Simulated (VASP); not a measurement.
Consider the following.

```
CELL_PARAMETERS angstrom
      5.66671     0.00000     0.00000
      0.00000     3.15379     0.00000
      0.00000     0.00000     6.52427
ATOMIC_POSITIONS crystal
  Si 0.18388 0.25000 0.44357
  Si 0.81612 0.75000 0.55643
  Si 0.31612 0.75000 0.94357
  Si 0.68388 0.25000 0.05643
  Rh 0.00210 0.25000 0.79725
  Rh 0.99790 0.75000 0.20275
  Rh 0.49790 0.75000 0.29725
  Rh 0.50210 0.25000 0.70275
```

Calculation: LDA (Ceperley-Alder, Perdew-Zunger), VASP's LDA PAW potentials (set 64) (plane waves; VASP). Settings: 300 eV cut-off, 4×7×4 Γ-centred mesh, Fermi-Dirac smearing of 0.14 eV, potentials Si Rh_pv.

At this cut-off the stress carries a Pulay error, which pulls relaxed volumes low.

Give the stress tensor in GPa (positive for a compressed cell).

```
-18.75    0.00    0.00
  0.00  -14.83    0.00
  0.00    0.00  -19.86
```
The pressure is its mean diagonal, -17.81 GPa.

The structure comes from a computed database's SiRh entry; how it stands against other phases isn't given here. The cell was not relaxed at this level.
